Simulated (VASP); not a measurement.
Calculation: rev-vdW-DF2, VASP's PBE PAW potentials (set 64) (plane waves; VASP).

VASP ran on this input.

**INCAR**
```
# general
SYSTEM   = SrTe
PREC     = Accurate
ENCUT    = 520
LREAL    = .False.
LASPH    = .True.

# electronic loop
EDIFF    = 1E-6
NELM     = 100
ALGO     = Normal
LMAXMIX  = 4

# smearing
ISMEAR   = 0
SIGMA    = 0.05

# functional
GGA      = MK
LUSE_VDW = .True.
AGGAC    = 0.0
PARAM1   = 0.1234568
PARAM2   = 0.7114
ZAB_VDW  = -1.8867

# ions
IBRION   = 2
NSW      = 60
ISIF     = 3
EDIFFG   = -0.01

# output
LWAVE    = .False.
LCHARG   = .False.
```

**KPOINTS**
```
Regular mesh
0
gamma
 6 6 6
```

**POSCAR**
```
SrTe
1
    0.0000000000     3.3300000000     3.3300000000
    3.3300000000     0.0000000000     3.3300000000
    3.3300000000     3.3300000000     0.0000000000
Sr Te
1 1
Direct
  0.0000000000   0.0000000000   0.0000000000
  0.5000000000   0.5000000000   0.5000000000
```

POTCAR, in this order: Sr_sv Te (PBE.64 set). Program: vasp_std.

Question: What will the output report for the number of irreducible k-points (NKPTS), largest plane-wave count, number of space-group operations, FFT grid (NGX, NGY, NGZ)?

Answer: 
| Item | Value |
|---|---|
| number of irreducible k-points (NKPTS) | 16 |
| largest plane-wave count | 2012 |
| number of space-group operations | 48 |
| FFT grid (NGX, NGY, NGZ) | 36 × 36 × 36 |

The compound is SrTe in the rock salt structure. The run relaxes ions and cell at this level; it met its force criterion at the first ionic step, so the starting cell was kept.
